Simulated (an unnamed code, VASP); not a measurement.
## Cross-check of TiO2 between VASP and the unnamed code

One calculation is typed for both programs; each brings its own data sets. How far apart do they land? Of the first pair: The structure shown is the start of the unnamed-code relaxation below; VASP solves that cell, so the two are compared at the walk's first step.

Main program and level: unnamed code; plane waves, with VASP 6.6.1 beside it; PBE.

**1. The structure**

The cell holds 3 atoms: 1 Ti and 2 O. Its edges and angles: a = 3.020 Å, b = 3.020 Å, c = 28.700 Å, α = 90.0°, β = 90.0°, γ = 120.0°. Vacuum lies along c. The height across the vacuum is the one that the program set for its solve, not the one typed.

**2. The unnamed code: relaxation, PBE**

The unnamed code runs on its PAW soft_1 files.

The two programs are compared at the cell with which this relaxation starts, whose forces are those of its first step.

Input file input.yaml:

```yaml
crystal:
  lattice:
    - [3.02, 0.0, 0.0]
    - [-1.51, 2.6154, 0.0]
    - [0.0, 0.0, 20.0]
  atoms:
    - { symbol: Ti, position: [0.333333, 0.666667, 0.5] }
    - { symbol: O, position: [0.666667, 0.333333, 0.56125] }
    - { symbol: O, position: [0.666667, 0.333333, 0.43875] }
  periodic: [true, true, false]
kpoints:
  mp_grid: { grid: [9, 9, 1] }
hamiltonian:
  xc: pbe
  pseudopotentials: { kind: paw, paw: { folder: soft_1 } }
scf:
  occupations: { method: gaussian, width: 0.1 }
output:
  forces: true
  stress: true
  eigenvalues: true
relax:
  adjacent_minimum: "off"
  f_tol: 0.05
  max_steps: 80
  cell: { stress_2d_tol: 0.02 }
```

Launch:

```
$ dft run input.yaml --threads 4 --pin off --max-ram 16384MiB --backend cpu --events-out ev --progress --plain --runs-dir out
```

Numbers of over 12 decimals in the logs are rounded to 6 here.

Log:

```text
Warning: crystal.periodic: the lattice vector that does not repeat stood 0.000° off the slab's normal, 20.000 Å along it as the deck builds it. The run solves the slab on a vector along the normal, 28.700 Å long, with every atom where it was (on the deck's vector they left 17.55 Å outside them, and the widest stretch free of ions among them is 1.23 Å). A fractional position that the run reports is one of the run's ce [...]
Warning: the atoms were moved onto the symmetric positions of the space group found under crystal.symmetry.tolerance 1.0e-5 (fractional; no operation is sought that the atoms, as they stand in a round, miss by more than twice it, and no atom is moved by as much as it), and the run uses the moved positions. Before a round's move an operation carried an atom to 4.03e-6 Å from where it should land, the largest such dist [...]
[...]
iter 1 solved again at ethr=1.09e-7 eV; its pass at ethr=3.10e-3 eV (dr2=2.60e-5 eV) is discarded
SCF iter   1: F=—  HF=-3636.967931 eV  |F-HF|=—  |Δ(HF+E_count)|=         —  Δρ=1.83e-4  dr2=9.34e-6  ethr=1.09e-7  ⟨swp⟩=6.6  Hψ=2537  notcnv=0
preconditioner: auto → none  [insulator: Δε(μ)=1.235 eV  Ē_g=9.655 eV  σ=0.100 eV  W_gap=1.00  n_scr=16 (ndim 8)  ℏωp=10.3 eV  f_vac=0.815  D(μ)=0.00/eV (n_scr^D=0)  ε∞_Penn≈2.1]
SCF iter   2: F=—  HF=-3636.967967 eV  |F-HF|=—  |Δ(HF+E_count)|=   3.68e-5  Δρ=1.03e-4  dr2=1.31e-5  ethr=3.89e-8  ⟨swp⟩=2.3  Hψ=310  notcnv=0
SCF iter   3: F=—  HF=-3636.967978 eV  |F-HF|=—  |Δ(HF+E_count)|=   1.02e-5  Δρ=1.31e-4  dr2=3.82e-5  ethr=3.89e-8  ⟨swp⟩=3.2  Hψ=403  notcnv=0  recentre
SCF iter   4: F=—  HF=-3636.967966 eV  |F-HF|=—  |Δ(HF+E_count)|=   1.20e-5  Δρ=1.24e-5  dr2=9.98e-8  ethr=3.89e-8  ⟨swp⟩=2.3  Hψ=308  notcnv=0
SCF iter   5: F=—  HF=-3636.968040 eV  |F-HF|=—  |Δ(HF+E_count)|=   7.48e-5  Δρ=2.86e-6  dr2=6.89e-9  ethr=4.16e-10  ⟨swp⟩=4.2  Hψ=493  notcnv=0
SCF iter   6: F=—  HF=-3636.968040 eV  |F-HF|=—  |Δ(HF+E_count)|=   1.96e-9  Δρ=1.09e-6  dr2=7.89e-10  ethr=2.87e-11  ⟨swp⟩=2.9  Hψ=385  notcnv=0
SCF iter   7: F=—  HF=-3636.968040 eV  |F-HF|=—  |Δ(HF+E_count)|=  7.24e-10  Δρ=2.88e-7  dr2=9.15e-11  ethr=3.29e-12  ⟨swp⟩=3.3  Hψ=427  notcnv=0
SCF iter   8: F=-3636.968040 eV  HF=-3636.968040 eV  |F-HF|=4.55e-13  |Δ(HF+E_count)|=  3.09e-11  Δρ=4.84e-8  dr2=2.55e-12  ethr=1.00e-12  ⟨swp⟩=11.4  Hψ=1675  notcnv=0
SCF 6 converged in 8 iterations: F = -3636.968040 eV  dr2 = 2.55e-12
relax step   6: F+E_penalty+E_count = -3636.96804048 eV  Δ(F+E_penalty+E_count) = +4.785e-3 eV  max|allowed force component| = 7.780e-3 eV/Å  Δτ_max = 0.0000 Å  P = -0.147 N/m  Ω = 206.647 Å³  fix = [c, alpha, beta]  reactions: c -0.000 N/m  stress off target by 1.47e-1 N/m on what of the cell is left free  SCF on the basis re-selected at this cell (its energy is not comparable with the rows above)  (8 SCF iters)
[...]
relax step   7: F+E_penalty+E_count = -3636.96819093 eV  Δ(F+E_penalty+E_count) = -1.505e-4 eV  max|allowed force component| = 3.169e-4 eV/Å  Δτ_max = 0.0005 Å  P = -0.003 N/m  Ω = 206.399 Å³  energy of the carried Pulay correction = +1.063e-4 eV  fix = [c, alpha, beta]  reactions: c -0.000 N/m  (5 SCF iters, dr2 threshold 3.49e-8 eV, accepted)
[...]
relax step   8: F+E_penalty+E_count = -3636.96809687 eV  Δ(F+E_penalty+E_count) = +9.406e-5 eV  max|allowed force component| = 3.515e-4 eV/Å  Δτ_max = 0.0000 Å  P = -0.005 N/m  Ω = 206.399 Å³  fix = [c, alpha, beta]  reactions: c -0.000 N/m  stress off target by 4.87e-3 N/m on what of the cell is left free  SCF on the basis re-selected at this cell (its energy is not comparable with the rows above)  (7 SCF iters)
basis re-selected at this cell: Δ(F+E_penalty+E_count) = +9.406e-5 eV, ΔP = -0.002 N/m vs the last step (what re-selecting the basis moved, of the pressure what is left beyond the Pulay correction that the steps carried, after the strain that the cell walked since its last selection, with what the two solves' SCF thresholds leave and, on support functions, any second-order correction that the steps lacked; it is no m [...]
SCF converged after 7 iterations
Free energy (F): -3636.968097 eV
Harris-Foulkes:  -3636.968097 eV  (|F-HF|=2.96e-11)
Internal energy: -3636.968097 eV  (E = F + TS)
E sigma→0 (E₀):  -3636.968097 eV
Fermi energy:    -7.921564 eV
--- Per-component energies (eV) ---
  E_band       = -612.644076
  E_kinetic    = 615.016012
  E_local      = -45880.895662  (includes V_loc(G=0)·N_el)
  E_nonlocal   = 162.396005
  E_hartree    = 22537.830220
  E_xc         = -259.773669
  E_vxc        = -328.689300  (∫ρ·V_xc dr)
  E_paw        = -1364.699694  (= ΣΔE_a)
  E_vpaw       = -256.132991  (= ΣTr[D̂ρ^β])
  E_aug_tail   = 0.001437  (compensation charges beyond the density's cutoff)
  E_ewald      = 20553.157254
  E_smearing   = -0.000000  (= −TS)
  E_closure    = -0.000000  (closes the sum)
  Σ components = -3636.968097   (vs F -3636.968097, Δ=0.00e0)
--- Forces (eV/Å), atoms counted from 1 ---
  atom   1  Ti     0.00000000    -0.00000000    -0.00000000
  atom   2  O     -0.00000000    -0.00000000    -0.00035147
  atom   3  O      0.00000000    -0.00000000     0.00035147
  max |Σ_I F_I| component: 1.90e-16 eV/Å
--- 2D stress c σ (N/m, compression-positive) ---
       -0.004873      -0.000000      -0.000000
        0.000000      -0.004873      -0.000000
       -0.000000      -0.000000      -0.000000
  P = ½ c Tr σ = -0.0049 N/m
--- Band table (eV; the first three rows and the last of 12) ---
  k-point 0: bands = ["-65.2520", "-41.4548", "-41.2393", "-41.2393", "-26.4550", "-24.6478", "-12.9823", "-11.4381", "-11.4381", "-10.1025", "-10.1025", "-8.7726", "-5.3920", "-4.3234", "-4.3234", "-4.2871"]
  k-point 1: bands = ["-65.2399", "-41.4342", "-41.3270", "-41.2563", "-26.3258", "-24.6623", "-12.8355", "-11.6943", "-11.2885", "-10.3882", "-10.2836", "-8.6404", "-5.7757", "-4.4071", "-4.3431", "-4.1585"]
  k-point 2: bands = ["-65.2092", "-41.5440", "-41.3817", "-41.2992", "-26.0046", "-24.6993", "-12.7212", "-11.9270", "-10.9422", "-10.9025", "-10.6913", "-8.5709", "-6.5209", "-4.4673", "-4.3301", "-4.0484"]
  k-point 11: bands = ["-65.1348", "-41.8112", "-41.6423", "-41.2538", "-25.2597", "-24.7668", "-12.9653", "-11.6640", "-11.6516", "-11.5367", "-10.2508", "-8.9475", "-7.1753", "-5.5685", "-3.6402", "-3.5666"]
--- Relaxed structure (6 steps of the walk, 6 accepted, 2 SCFs on fresh bases) ---
  F+E_penalty+E_count = -3636.96809687 eV   max|allowed force component| = 3.515e-4 eV/Å   (the final SCF, on the basis selected at the relaxed cell)
  cell:  # Å, volume = 206.3988 Å³
    - [2.881690, 0, 0]
    - [-1.440845, 2.495617, 0]
    - [0, 0, 28.700000]
  atoms:
    - { symbol: Ti, position: [0.333333, 0.666667, 0.348432] }
    - { symbol: O, position: [0.666667, 0.333333, 0.387680] }
    - { symbol: O, position: [0.666667, 0.333333, 0.309184] }
```

Elapsed: 22 s, on 4 threads of Arm Neoverse N1, shared host; peak memory 0.48 GiB.

**3. VASP: single point, PBE, start cell**

The same cell, functional, mesh and smearing now go to VASP, with its own data sets.

Lines of VASP's logs that name or quote its potential files are left out.

Input file INCAR:

```
SYSTEM = TiO2
PREC = Accurate
ENCUT = 520
EDIFF = 1E-06
NELM = 120
ISMEAR = 0
SIGMA = 0.1
LREAL = .FALSE.
ALGO = Normal
GGA = PE
NBANDS = 18
LASPH = .TRUE.
LORBIT = 11
LWAVE = .FALSE.
LCHARG = .FALSE.
ISIF = 2
LDIPOL = .TRUE.
IDIPOL = 3
DIPOL = 0.5 0.5 0.348
LVHAR = .TRUE.
GGA_COMPAT = .FALSE.
EFERMI = MIDGAP
NELMDL = -8
KPAR = 2
```

Input file POSCAR:

```
TiO2
1.0
    3.0200020000      0.0000000000      0.0000000000
   -1.5100010000      2.6153980000      0.0000000000
    0.0000000000      0.0000000000     28.7000000000
Ti O
1 2
Direct
    0.3333333971      0.6666667941      0.3484320557
    0.6666667304      0.3333334608      0.3911149825
    0.6666667304      0.3333334608      0.3057491288
```

Input file KPOINTS:

```
Automatic mesh
0
Gamma
9 9 1
0 0 0
```

The projector-augmented-wave data sets are Ti_sv and O (PBE family, release 64).

Launch:

```
$ mpirun -np 2 vasp_std
```

Log:

```text
[banner, memory and clock lines left out]
running    2 mpi-ranks, on    1 nodes
 distrk:  each k-point on    1 cores,    2 groups
 distr:  one band on    1 cores,    1 groups

 POSCAR found type information on POSCAR TiO
 POSCAR found :  2 types and       3 ions
 LDA part: xc-table for (Slater+PW92), standard interpolation
 POSCAR, INCAR and KPOINTS ok, starting setup
 FFT: planning ... GRIDC
 FFT: planning ... GRID_SOFT
 FFT: planning ... GRID
 WAVECAR not read
 entering main loop
       N       E                     dE             d eps       ncg     rms          rms(c)
DAV:   1     0.218369208733E+03    0.21837E+03   -0.11692E+04   528   0.106E+03
DAV:   2     0.385839124790E+01   -0.21451E+03   -0.20768E+03   600   0.285E+02
DAV:   3    -0.321600565020E+02   -0.36018E+02   -0.35853E+02   662   0.118E+02
DAV:   4    -0.335300177743E+02   -0.13700E+01   -0.13674E+01   624   0.224E+01
DAV:   5    -0.336238915667E+02   -0.93874E-01   -0.93852E-01   638   0.407E+00
DAV:   6    -0.336250195120E+02   -0.11279E-02   -0.11279E-02   600   0.556E-01
DAV:   7    -0.336250536984E+02   -0.34186E-04   -0.34186E-04   680   0.770E-02
DAV:   8    -0.336250539048E+02   -0.20644E-06   -0.20648E-06   576   0.735E-03    0.188E+01
DAV:   9    -0.289965601503E+02    0.46285E+01   -0.84317E+01   558   0.742E+01    0.257E+01
DAV:  10    -0.265110133364E+02    0.24855E+01   -0.95910E+01   540   0.654E+01    0.925E+00
DAV:  11    -0.254817341629E+02    0.10293E+01   -0.22404E+00   448   0.134E+01    0.656E+00
DAV:  12    -0.246651355841E+02    0.81660E+00   -0.41975E+00   558   0.176E+01    0.271E+00
DAV:  13    -0.246973482273E+02   -0.32213E-01   -0.11045E+00   596   0.855E+00    0.237E+00
DAV:  14    -0.246945456411E+02    0.28026E-02   -0.13207E+00   520   0.955E+00    0.241E+00
[...]
DAV:  21    -0.246184934048E+02   -0.28523E-04   -0.33369E-06   486   0.164E-02    0.445E-03
DAV:  22    -0.246185406339E+02   -0.47229E-04   -0.11325E-05   508   0.308E-02    0.892E-03
DAV:  23    -0.246185666768E+02   -0.26043E-04   -0.23715E-06   432   0.758E-03    0.105E-02
DAV:  24    -0.246185701200E+02   -0.34432E-05   -0.35244E-06   378   0.170E-02    0.343E-03
DAV:  25    -0.246185724265E+02   -0.23065E-05   -0.10334E-06   270   0.864E-03    0.560E-04
DAV:  26    -0.246185745709E+02   -0.21444E-05   -0.16356E-07   268   0.264E-03    0.994E-04
DAV:  27    -0.246185757461E+02   -0.11752E-05   -0.68602E-08   274   0.161E-03    0.391E-04
DAV:  28    -0.246185765309E+02   -0.78487E-06   -0.48637E-08   278   0.112E-03
   1 F= -.24618577E+02 E0= -.24618577E+02  d E =-.455076E-16
```

From OUTCAR (step 3):

```text
ion  position               nearest neighbor table
   1  0.333  0.667  0.348-   2 2.13   3 2.13   2 2.13   2 2.13   3 2.13   3 2.13
   2  0.667  0.333  0.391-   1 2.13   1 2.13   1 2.13
   3  0.667  0.333  0.306-   1 2.13   1 2.13   1 2.13

  LATTYP: Found a hexagonal cell.
 ALAT       =     3.0200020000
 C/A-ratio  =     9.5033049647

 Subroutine GETGRP returns: Found 12 space group operations
 (whereof  6 operations were pure point group operations)

The static configuration has the point symmetry C_3v.
 The point group associated with its full space group is D_3h.

 Found     12 irreducible k-points:

   k-points           NKPTS =     12   k-points in BZ     NKDIM =     12   number of bands    NBANDS=     18

   dimension x,y,z NGX =    24 NGY =   24 NGZ =  216
   dimension x,y,z NGXF=    48 NGYF=   48 NGZF=  432

   ENCUT  =  520.0 eV  38.22 Ry    6.18 a.u.   5.62  5.62 53.36*2*pi/ulx,y,z

   NELECT =      24.0000    total number of electrons

 k-points in reciprocal lattice and weights: Automatic mesh
   0.00000000  0.00000000  0.00000000       0.012
   0.11111111 -0.00000000  0.00000000       0.074
   0.22222222  0.00000000  0.00000000       0.074
   0.33333333  0.00000000  0.00000000       0.074
   0.44444444  0.00000000  0.00000000       0.074
   0.11111111  0.11111111  0.00000000       0.074
   0.22222222  0.11111111  0.00000000       0.148
   0.33333333  0.11111111  0.00000000       0.148
   0.44444444  0.11111111  0.00000000       0.074
   0.22222222  0.22222222  0.00000000       0.074
   0.33333333  0.22222222  0.00000000       0.148
   0.33333333  0.33333333  0.00000000       0.025

 dipolmoment           0.000000      0.000000      0.000002 electrons x Angstroem

 average (electrostatic) potential at core
       1 -88.1053       2 -80.7539       3 -80.7539

 E-fermi :  -6.3130

 k-point     1 :       0.0000    0.0000    0.0000
  band No.  band energies     occupation
    ...
      8      -9.0273      2.00000
      9      -9.0273      2.00000
     10      -8.0073      2.00000
     11      -8.0073      2.00000
     12      -7.0332      2.00000
     13      -4.2851      0.00000
     14      -3.4533      0.00000
     15      -3.4533      0.00000
     16      -3.3307      0.00000
     17      -3.3307      0.00000
    ...

 k-point     2 :       0.1111   -0.0000    0.0000
  band No.  band energies     occupation
    ...
      8      -9.2967      2.00000
      9      -8.9161      2.00000
     10      -8.2623      2.00000
     11      -8.1566      2.00000
     12      -6.9397      2.00000
     13      -4.6024      0.00000
     14      -3.4875      0.00000
     15      -3.4098      0.00000
     16      -3.3345      0.00000
     17      -3.1698      0.00000
    ...

 k-point     3 :       0.2222    0.0000    0.0000
  band No.  band energies     occupation
    ...
      8      -9.6980      2.00000
      9      -8.7670      2.00000
     10      -8.6324      2.00000
     11      -8.4942      2.00000
     12      -6.9212      2.00000
     13      -5.1826      0.00000
     14      -3.5577      0.00000
     15      -3.3739      0.00000
     16      -3.2207      0.00000
     17      -2.8068      0.00000
    ...

  Total       -5.0826333     -5.0826315     -6.4214546      0.0000000      0.0000000      0.0000000
  in kB      -35.9229874    -35.9229750    -45.3854959      0.0000000      0.0000000      0.0000000
  external PRESSURE =     -39.0771527 kB  Pullay stress =       0.0000000 kB

  energy-cutoff  :      520.00
  volume of cell :      226.69
      direct lattice vectors                 reciprocal lattice vectors
     3.020002000  0.000000000  0.000000000     0.331125609  0.191175492  0.000000000
    -1.510001000  2.615398000  0.000000000     0.000000000  0.382350984  0.000000000
     0.000000000  0.000000000 28.700000000     0.000000000  0.000000000  0.034843206

 POSITION                                       TOTAL-FORCE (eV/Angst)
 -----------------------------------------------------------------------------------
      0.00000      1.74360     10.00000         0.000000     -0.000000     -0.000000
      1.51000      0.87180     11.22500         0.000000      0.000000     -2.600019
      1.51000      0.87180      8.77500        -0.000000      0.000000      2.600019
 -----------------------------------------------------------------------------------
    total drift:                               -0.000000     -0.001292      0.000109

  FREE ENERGIE OF THE ION-ELECTRON SYSTEM (eV)
  ---------------------------------------------------
  free  energy   TOTEN  =       -24.6185765309 eV

  energy  without entropy=      -24.6185765309  energy(sigma->0) =      -24.61857653

 vacuum level on the upper side and lower side of the slab         1.897         1.897

 total charge
# of ion       s       p       d       tot
------------------------------------------
    1        2.178   6.173   1.681  10.032
    2        1.583   3.314   0.000   4.897
    3        1.583   3.314   0.000   4.897
--------------------------------------------------
tot          5.344  12.802   1.681  19.827

[... 3 further parts left out ...]
```

The run ends at a pressure of -3.91 GPa, with forces up to 2.6 eV/Å.

**4. Comparison**

Known differences besides the potentials themselves: the unnamed code cuts the interaction across the vacuum, VASP repeats the sheet with a dipole correction (LDIPOL); the unnamed code takes its cutoff from its data sets, VASP runs at 520 eV. Total energies have different zeros and are not compared.

Forces (eV/Å; atoms numbered as in POSCAR):

| atom | unnamed code x, y, z | VASP x, y, z |
| --- | --- | --- |
| Ti1 | 0.000, 0.000, 0.000 | 0.000, 0.000, 0.000 |
| O2 | 0.000, 0.000, -2.653 | 0.000, 0.000, -2.600 |
| O3 | 0.000, 0.000, 2.653 | 0.000, 0.000, 2.600 |

The forces differ by 25 meV/Å r.m.s., which is 2.0 % of the r.m.s. force of 1.226 eV/Å (both taken over all components). Where the cell holds vacuum, a pressure given here is an average over it and none of the material.

**5. The unnamed code: zone-centre phonons, PBE, pair 2**

Second derivatives magnify differences that forces hide, and they need a tight electronic threshold.

The cell is taken from a series of runs on this material, whose earlier steps may have relaxed, scaled, displaced or heated it; both programs get it as it stands.

Input file input.yaml:

```yaml
crystal:
  lattice:
    - [2.7952008508, 0.0, 0.0]
    - [-1.3976004254, 2.4207149455, 0.0]
    - [0.0, 0.0, 28.7]
  atoms:
    - { symbol: Ti, position: [0.3333333333, 0.6666666667, 0.3484320557] }
    - { symbol: O, position: [0.6666666667, 0.3333333333, 0.3881385627] }
    - { symbol: O, position: [0.6666666667, 0.3333333333, 0.3087255487] }
  periodic: [true, true, false]
kpoints:
  mp_grid: { grid: [12, 12, 1] }
hamiltonian:
  xc: pbe
  pseudopotentials: { kind: paw, paw: { folder: soft_1 } }
scf:
  occupations: { method: fixed }
output:
  eigenvalues: true
phonons:
  method: dfpt
```

Launch:

```
$ dft run input.yaml --threads 4 --pin off --max-ram 16384MiB --backend cpu --events-out ev --progress --plain --runs-dir out
```

Log:

```text
[...]
ASR residual: 9.703e-5 → 0.000e0 eV/Å²; symmetrization residual: 1.232e-5 eV/Å²
  The last average, over the group as it would stand without the narrowing to the FFT grids, took up to 1.630e-6 eV/Å² of the zone centre's force constants
  ASR residual per site (eV/Å²): 1.02e-5 9.70e-5 6.34e-5
  Γ frequencies (cm⁻¹): -236.50 -236.50 0.00 0.00 0.00 447.77 447.77 658.25 725.14
  non-analytic LO–TO correction: not included (Born effective charges unavailable; polar crystals: no LO–TO splitting at Γ)
[key lines of the parts left out:]
SCF converged after 16 iterations
Free energy (F): -3636.861519 eV
Fermi energy:    -8.772775 eV
```

Elapsed: 54 s, on 4 threads of Arm Neoverse N1, shared host; peak memory 0.81 GiB.

(Part 1 of 2 ends here.)

[Lines on the potential files, build, host, timing and source positions are cut from VASP's logs without a mark.]

[Logs are printed without paths, hosts, clocks, repeated set-up lines and the standing remarks that a program may print on its own settings, such as how far it seeks lower states.]

[Hosts, paths, dates, database ids (printed as entryN), source tags and the programs' standing remarks are cut or masked in the printed files.]

[VASP runs that did not converge can be left out without a line of their own.]
